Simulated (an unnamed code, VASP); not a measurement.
# Sn7H9 (Sn wire along [111], 14 atoms a period, H-terminated) in two plane-wave programs

One calculation is typed for both programs; each brings its own data sets. How far apart do they land? The cell is taken from a series of runs on this material, whose earlier steps may have relaxed, scaled, displaced or heated it; both programs get it as it stands.

Calculated with the unnamed code; plane waves, with VASP 6.6.1 beside it; r2SCAN.

### Step 1. Set-up

The cell holds 32 atoms: 14 Sn and 18 H. Its edges and angles: a = 14.360 Å, b = 15.530 Å, c = 11.512 Å, α = 90.0°, β = 90.0°, γ = 90.0°. Vacuum lies along a and b. The structure's axis is c.

### Step 2. VASP: single point, r2SCAN

A single point takes one fixed geometry, so differences don't come from the geometry; what else differs is listed under the comparison.

Lines of VASP's logs that name or quote its potential files are left out.

INCAR reads:

```
SYSTEM = Sn7H9
PREC = Accurate
ENCUT = 440
EDIFF = 1E-06
NELM = 120
ISMEAR = -1
SIGMA = 0.05
LREAL = Auto
ALGO = Normal
METAGGA = R2SCAN
LASPH = .TRUE.
NBANDS = 132
LORBIT = 11
LWAVE = .FALSE.
LCHARG = .FALSE.
ISIF = 2
GGA_COMPAT = .FALSE.
EFERMI = MIDGAP
LMIXTAU = .TRUE.
KPAR = 4
```

POSCAR reads:

```
Sn7H9
1.0
   14.3600000000      0.0000000000      0.0000000000
    0.0000000000     15.5300000000      0.0000000000
    0.0000000000      0.0000000000     11.5116834362
Sn H
14 18
Direct
    0.5000000000      0.4999763400      0.0009864340
    0.5000000000      0.4999936480      0.2490135660
    0.3401504130      0.4146418200      0.3359726750
    0.5000000000      0.6706856505      0.3359482380
    0.6598495870      0.4146418200      0.3359726750
    0.3400640960      0.4145820170      0.5820580200
    0.5000000000      0.6708231890      0.5820327870
    0.6599359040      0.4145820170      0.5820580200
    0.3400640960      0.5853879710      0.6679419800
    0.5000000000      0.3291467990      0.6679672130
    0.6599359040      0.5853879710      0.6679419800
    0.3401504130      0.5853281680      0.9140273250
    0.5000000000      0.3292843375      0.9140517620
    0.6598495870      0.5853281680      0.9140273250
    0.2405454310      0.4647765475      0.2846210880
    0.3373236710      0.3098154110      0.2845988760
    0.4032319060      0.7253593585      0.2845780200
    0.5967680940      0.7253593585      0.2845780200
    0.6626763290      0.3098154110      0.2845988760
    0.7594545690      0.4647765475      0.2846210880
    0.2411789240      0.6381361850      0.6175705850
    0.5000000000      0.2235909965      0.6175693780
    0.7588210760      0.6381361850      0.6175705850
    0.2411789240      0.3618338030      0.6324294150
    0.5000000000      0.7763789915      0.6324306220
    0.7588210760      0.3618338030      0.6324294150
    0.2405454310      0.5351934405      0.9653789120
    0.3373236710      0.6901545770      0.9654011240
    0.4032319060      0.2746106295      0.9654219800
    0.5967680940      0.2746106295      0.9654219800
    0.6626763290      0.6901545770      0.9654011240
    0.7594545690      0.5351934405      0.9653789120
```

KPOINTS reads:

```
Automatic mesh
0
Gamma
1 1 6
0 0 0
```

PAW data sets: Sn_d and H (PBE family, release 64).

Run with:

```console
$ mpirun -np 4 vasp_std
```

Numbers of over 12 decimals in the logs are rounded to 6 here.

What it wrote:

```text
[banner, memory and clock lines left out]
running    4 mpi-ranks, on    1 nodes
[...]
|                                                                             |
|               ----> ADVICE to this user running VASP <----                  |
|                                                                             |
|     You enforced a specific xc type in the INCAR file but a different       |
|     [... a line on the potential file left out ...]
|     I HOPE YOU KNOW WHAT YOU ARE DOING!                                     |
|                                                                             |

 LDA part: xc-table for (None), standard interpolation
 POSCAR, INCAR and KPOINTS ok, starting setup
[...]
entering main loop
       N       E                     dE             d eps       ncg     rms          rms(c)
DAV:   1     0.124318241848E+04    0.12432E+04   -0.90185E+04  1376   0.119E+03
DAV:   2    -0.283261320902E+03   -0.15264E+04   -0.15045E+04  1216   0.312E+02
DAV:   3    -0.430211380390E+03   -0.14695E+03   -0.14636E+03  1200   0.129E+02
DAV:   4    -0.436554318049E+03   -0.63429E+01   -0.63297E+01  1264   0.298E+01
[...]
DAV:  44    -0.400745114009E+03    0.24337E-05   -0.16537E-05   816   0.116E-02    0.643E-04
DAV:  45    -0.400745117563E+03   -0.35531E-05   -0.32654E-06   760   0.588E-03    0.594E-04
DAV:  46    -0.400745117711E+03   -0.14799E-06   -0.83056E-07   760   0.364E-03
   1 F= -.40074512E+03 E0= -.40074512E+03  d E =-.912959E-11
```

OUTCAR, selected parts (step 2):

```text
  Total       -5.5811562     -5.6189700     -5.4510839      0.0000000      0.0024742      0.0000000
  in kB       -3.4831328     -3.5067319     -3.4019562      0.0000000      0.0015441      0.0000000
  external PRESSURE =      -3.4639403 kB  Pullay stress =       0.0000000 kB

 POSITION                                       TOTAL-FORCE (eV/Angst)
 -----------------------------------------------------------------------------------
      7.18000      7.76463      0.01136        -0.000000     -0.001435     -0.017879
      7.18000      7.76490      2.86657        -0.000000      0.001435      0.017879
      4.88456      6.43939      3.86761        -0.026015     -0.007274     -0.032095
      7.18000     10.41575      3.86733        -0.000000      0.023983     -0.033289
      9.47544      6.43939      3.86761         0.026015     -0.007274     -0.032095
      4.88332      6.43846      6.70047        -0.012157     -0.009605      0.019064
      7.18000     10.41788      6.70018        -0.000000      0.019544      0.017364
      9.47668      6.43846      6.70047         0.012157     -0.009605      0.019064
      4.88332      9.09108      7.68914        -0.012157      0.009605     -0.019064
      7.18000      5.11165      7.68943        -0.000000     -0.019544     -0.017364
      9.47668      9.09108      7.68914         0.012157      0.009605     -0.019064
      4.88456      9.09015     10.52199        -0.026015      0.007274      0.032095
      7.18000      5.11379     10.52227        -0.000000     -0.023983      0.033289
      9.47544      9.09015     10.52199         0.026015      0.007274      0.032095
[...]
-----------------------------------------------------------------------------------
    total drift:                                0.000000      0.000005      0.000000

  FREE ENERGIE OF THE ION-ELECTRON SYSTEM (eV)
  ---------------------------------------------------
  free  energy   TOTEN  =      -400.7451177105 eV

  energy  without entropy=     -400.7451177105  energy(sigma->0) =     -400.74511771

[... 3 further parts left out ...]
[key lines of the parts left out:]
E-fermi :  -2.3432
```

### Step 3. The unnamed code: single point, r2SCAN

The unnamed code runs on its PAW soft_1 files.

The same cell, functional, mesh and smearing now go to the unnamed code, which takes its cutoff from its data sets.

input.yaml reads:

```yaml
crystal:
  lattice:
    - [14.36, 0.0, 0.0]
    - [0.0, 15.53, 0.0]
    - [0.0, 0.0, 11.5116834362]
  atoms:
    - { symbol: Sn, position: [0.5, 0.49997634, 0.000986434] }
    - { symbol: Sn, position: [0.5, 0.499993648, 0.249013566] }
    - { symbol: H, position: [0.240545431, 0.464776547, 0.284621088] }
    - { symbol: H, position: [0.337323671, 0.309815411, 0.284598876] }
    - { symbol: H, position: [0.403231906, 0.725359358, 0.28457802] }
    - { symbol: H, position: [0.596768094, 0.725359358, 0.28457802] }
    - { symbol: H, position: [0.662676329, 0.309815411, 0.284598876] }
    - { symbol: H, position: [0.759454569, 0.464776547, 0.284621088] }
    - { symbol: Sn, position: [0.340150413, 0.41464182, 0.335972675] }
    - { symbol: Sn, position: [0.5, 0.67068565, 0.335948238] }
    - { symbol: Sn, position: [0.659849587, 0.41464182, 0.335972675] }
    - { symbol: Sn, position: [0.340064096, 0.414582017, 0.58205802] }
    - { symbol: Sn, position: [0.5, 0.670823189, 0.582032787] }
    - { symbol: Sn, position: [0.659935904, 0.414582017, 0.58205802] }
    - { symbol: H, position: [0.241178924, 0.638136185, 0.617570585] }
    - { symbol: H, position: [0.5, 0.223590996, 0.617569378] }
    - { symbol: H, position: [0.758821076, 0.638136185, 0.617570585] }
    - { symbol: H, position: [0.241178924, 0.361833803, 0.632429415] }
    - { symbol: H, position: [0.5, 0.776378991, 0.632430622] }
    - { symbol: H, position: [0.758821076, 0.361833803, 0.632429415] }
    - { symbol: Sn, position: [0.340064096, 0.585387971, 0.66794198] }
    - { symbol: Sn, position: [0.5, 0.329146799, 0.667967213] }
    - { symbol: Sn, position: [0.659935904, 0.585387971, 0.66794198] }
    - { symbol: Sn, position: [0.340150413, 0.585328168, 0.914027325] }
    - { symbol: Sn, position: [0.5, 0.329284337, 0.914051762] }
    - { symbol: Sn, position: [0.659849587, 0.585328168, 0.914027325] }
    - { symbol: H, position: [0.240545431, 0.53519344, 0.965378912] }
    - { symbol: H, position: [0.337323671, 0.690154577, 0.965401124] }
    - { symbol: H, position: [0.403231906, 0.274610629, 0.96542198] }
    - { symbol: H, position: [0.596768094, 0.274610629, 0.96542198] }
    - { symbol: H, position: [0.662676329, 0.690154577, 0.965401124] }
    - { symbol: H, position: [0.759454569, 0.53519344, 0.965378912] }
kpoints:
  mp_grid: { grid: [1, 1, 6] }
  band_path: { path: ["Γ", Z], npoints: 90 }
scf:
  occupations: { method: fermi_dirac, width: 0.05 }
hamiltonian:
  xc: r2scan
  pseudopotentials: { kind: paw, paw: { folder: soft_1 } }
```

Run with:

```console
$ dft run input.yaml --threads 4 --pin off --max-ram 16384MiB --backend cpu --events-out ev --progress --plain --runs-dir out
```

What it wrote:

```text
Engine: dft, aarch64-unknown-linux-gnu
Pseudopotentials: kind: paw
Pseudopotential: Sn, paw, valence charge 14, recommended cutoff 500 eV (meta_gga), soft_1/Sn.paw
Pseudopotential: H, paw, valence charge 1, recommended cutoff 500 eV (meta_gga), soft_1/H.paw
Functional definition: r2SCAN
  parameter k0 = 0.174
  parameter k1 = 0.065
  parameter a1 = 4.9479
  exchange = r2scan_x(k0 = k0, k1 = k1, a1 = a1)
  correlation = r2scan_c
Crystal: 32 atoms, lattice volume = 2567.230 Å³
Basis set: ecut = 500 eV, 65161 PW (Γ), exchange–correlation on 432×480×360 points (64 copies of the dense FFT grid, shifted against one another)
Bands: 139, of which v1, the nominal top of the filled ones, is band 107 counted from 1 (106 counted from 0)
Symmetry: 4 space group operations
Space group: P2/m (ITA 10), of the structure as read, at distance tolerance 1.4e-4 Å
k-points: 4 of 6
Non-local potential: Sn, projectors of the file, l = 0: 2, l = 1: 2, l = 2: 2, l = 3: 1
Non-local potential: H, projectors of the file, l = 0: 2, l = 1: 1
PAW form: soft (Blöchl's): semilocal exchange-correlation on the pseudo side does not see the compensation charge
PAW frozen core: Sn, regenerated for the run's functional (the file was generated under x = pbe(κ = 0.804, μ = 0.219515), c = pbe(β = 0.066725))
PAW one-centre angular grid: Sn, 590 points (default); XC on 160 Gauss nodes
PAW one-centre angular grid: H, 302 points (default); XC on 160 Gauss nodes
Initial density: superposition of atomic densities (neutral atoms: chi_scale 0, normalization atom)
Initial wavefunctions: pseudopotential atomic-orbital guess
Functional: x = r2scan, c = r2scan; τ floored in thin density (d = 2e-4 eV/Å³)
SCF iter   1: F=—  HF=-84824.091794 eV  |F-HF|=—  |Δ(HF+E_count)|=         —  Δρ=2.42e-2  dr2=1.51e1  dr2_τ=1.22e-1  ethr=3.10e-3  ⟨swp⟩=7.5  Hψ=2661  notcnv=0  defer=31
preconditioner: auto → Resta (q_TF=auto, 1.803 Å⁻¹)  ε∞=1.5  [insulator: Δε(μ)=2.420 eV  Ē_g=8.838 eV  σ=0.050 eV  W_gap=1.00  n_scr=254 (ndim 8)  ℏωp=6.3 eV  f_vac=0.650  D(μ)=0.00/eV (n_scr^D=0)  ε∞_Penn≈1.5  vacuum switching on, ρ_ref=5.7e-3 e/Å³]
SCF iter   2: F=—  HF=-84821.203192 eV  |F-HF|=—  |Δ(HF+E_count)|=    2.89e0  Δρ=9.62e-3  dr2=2.70e0  dr2_τ=2.33e-2  ethr=3.10e-3  ⟨swp⟩=3.5  Hψ=806  notcnv=0  defer=100
SCF iter   3: F=—  HF=-84821.034347 eV  |F-HF|=—  |Δ(HF+E_count)|=   1.69e-1  Δρ=2.92e-3  dr2=5.24e-1  dr2_τ=6.25e-3  ethr=1.26e-3  ⟨swp⟩=4.0  Hψ=664  notcnv=0  defer=100
SCF iter   4: F=—  HF=-84820.976105 eV  |F-HF|=—  |Δ(HF+E_count)|=   5.82e-2  Δρ=8.02e-4  dr2=1.77e-2  dr2_τ=6.56e-4  ethr=2.45e-4  ⟨swp⟩=5.0  Hψ=1117  notcnv=0  defer=100
SCF iter   5: F=—  HF=-84820.993214 eV  |F-HF|=—  |Δ(HF+E_count)|=   1.71e-2  Δρ=2.36e-4  dr2=1.12e-3  dr2_τ=4.30e-5  ethr=8.29e-6  ⟨swp⟩=2.0  Hψ=722  notcnv=0  defer=100
SCF iter   6: F=—  HF=-84820.996454 eV  |F-HF|=—  |Δ(HF+E_count)|=   3.24e-3  Δρ=5.44e-5  dr2=1.12e-4  dr2_τ=2.74e-6  ethr=5.22e-7  ⟨swp⟩=3.0  Hψ=1059  notcnv=0  defer=100
SCF iter   7: F=—  HF=-84820.996673 eV  |F-HF|=—  |Δ(HF+E_count)|=   2.19e-4  Δρ=1.25e-5  dr2=8.02e-6  dr2_τ=2.03e-7  ethr=5.22e-8  ⟨swp⟩=2.0  Hψ=874  notcnv=0  defer=100
SCF iter   8: F=—  HF=-84820.996744 eV  |F-HF|=—  |Δ(HF+E_count)|=   7.10e-5  Δρ=5.22e-6  dr2=2.95e-6  dr2_τ=2.07e-8  ethr=3.75e-9  ⟨swp⟩=2.0  Hψ=922  notcnv=0  defer=100
SCF iter   9: F=—  HF=-84820.996746 eV  |F-HF|=—  |Δ(HF+E_count)|=   1.70e-6  Δρ=2.10e-6  dr2=1.26e-7  dr2_τ=2.50e-9  ethr=1.38e-9  ⟨swp⟩=2.0  Hψ=589  notcnv=0  defer=100
SCF iter  10: F=-84820.996746 eV  HF=-84820.996746 eV  |F-HF|=2.74e-8  |Δ(HF+E_count)|=   5.76e-7  Δρ=4.95e-7  dr2=9.33e-9  dr2_τ=1.88e-10  ethr=4.67e-11  ⟨swp⟩=18.5  Hψ=2946  notcnv=0
SCF 1 converged in 10 iterations: F = -84820.996746 eV  dr2 = 9.33e-9
  greatest PAW one-centre occupation: 0.990 electrons in one spin orbital (limit 2), on the Sn atom at site 24 (counted from 0), in its partial waves of l = 2
NSCF: frozen V_eff on 91 k-points
WARN: pass on a band path, mesh or list of k-points: the 91 k-points are solved 12 at a time at the most, because the 14.40 GiB of host memory that the pass is priced against does not hold them all with the solver's workspace as planned. The pass can take longer, above all where fewer k-points are solved at a time than the run has threads. As a rule a larger memory budget leaves room for more at once. The budget is what a run with no `--max-ram-frac` typed is planned for, 0.8 of the host's memory or its container's limit. More memory there lifts it, and so does a share over 0.88 that is typed (of such a share the budget is ten elevenths): [rest of the remark cut]
SCF converged after 10 iterations
Free energy (F): -84820.996746 eV
Harris-Foulkes:  -84820.996746 eV  (|F-HF|=2.74e-8)
Internal energy: -84820.996746 eV  (E = F + TS)
E sigma→0 (E₀):  -84820.996746 eV
Fermi energy:    -1.926998 eV
--- Per-component energies (eV) ---
  E_band       = -3898.648605
  E_kinetic    = 2565.927750
  E_local      = -69371.502131  (includes V_loc(G=0)·N_el)
  E_nonlocal   = 2034.367014
  E_hartree    = 33443.176565
  E_xc         = -1753.183117
  E_vxc        = -1390.813954  (∫ρ·V_xc dr)
  E_paw        = -61553.769702  (= ΣΔE_a)
  E_vpaw       = -4713.886591  (= ΣTr[D̂ρ^β])
  E_aug_tail   = 0.000116  (compensation charges beyond the density's cutoff)
  E_vtau       = 90.908797  (kinetic-family band-sum trace: ∫τ·v_τ [+ j·A + Jᵃ·Aᵃ] dr)
  E_ewald      = 9803.692263
  E_core_change = 10.294497  (= ΣΔE_core)
  E_smearing   = -0.000000  (= −TS)
  E_closure    = -0.000000  (closes the sum)
  Σ components = -84820.996746   (vs F -84820.996746, Δ=0.00e0)
--- Band table (eV) ---
  k-point 0: bands = [... 103 lower, -4.0042, -3.9420, -3.9414, -3.2095, -0.6017, 0.0885, 0.0899, 0.1327, ... 28 higher]
  k-point 1: bands = [... 103 lower, -4.0015, -3.8531, -3.8526, -3.3169, -0.5829, -0.0860, -0.0836, 0.2448, ... 28 higher]
  k-point 2: bands = [... 103 lower, -3.9961, -3.7585, -3.7580, -3.6076, -0.5261, -0.1961, -0.1937, 0.0573, ... 28 higher]
  k-point 3: bands = [... 103 lower, -3.9934, -3.9766, -3.7237, -3.7233, -0.4790, -0.2287, -0.2263, -0.0536, ... 28 higher]
```

Run time: 9.4 min. Hardware: 4 threads of Arm Neoverse V2, shared host; peak memory 11 GiB.

Reading the cycles: dr2 is the Hartree energy of the density residual (eV), the measure of convergence; HF is the Harris–Foulkes estimate of the energy, which meets the free energy F at convergence.

### Step 4. Differences

Known differences besides the potentials themselves: VASP keeps PBE cores, the unnamed code makes them for the functional; the cutoff is 500 eV in the unnamed code and 440 eV in VASP (PREC = Accurate, projectors in real space). Total energies have different zeros and are not compared.

The two programs side by side:

```
              quantity  unnamed  VASP  difference
gap on the k mesh (eV)   2.608  2.606      +0.002
```

A gap on the mesh is an upper bound, since the band edges may lie between its points.

### Step 5. What came out

| Item | Value |
| --- | --- |
| difference in gap on the k mesh (single point, r2SCAN) | 0.0019 eV |

**Reading.** The difference in gap on the k mesh is 0.0019 eV (single point, r2SCAN), within the 0.08 eV picked in this series as the mark of a large difference. Such differences can come from data sets, numerical settings and the points named under the comparisons, not from the functional's error against experiment.

[Lines on the potential files, build, host, timing and source positions are cut from VASP's logs without a mark.]

[Logs are printed without paths, hosts, clocks, repeated set-up lines and the standing remarks that a program may print on its own settings, such as how far it seeks lower states.]

[Hosts, paths, dates, database ids (printed as entryN), source tags and the programs' standing remarks are cut or masked in the printed files.]

[VASP runs that did not converge can be left out without a line of their own.]
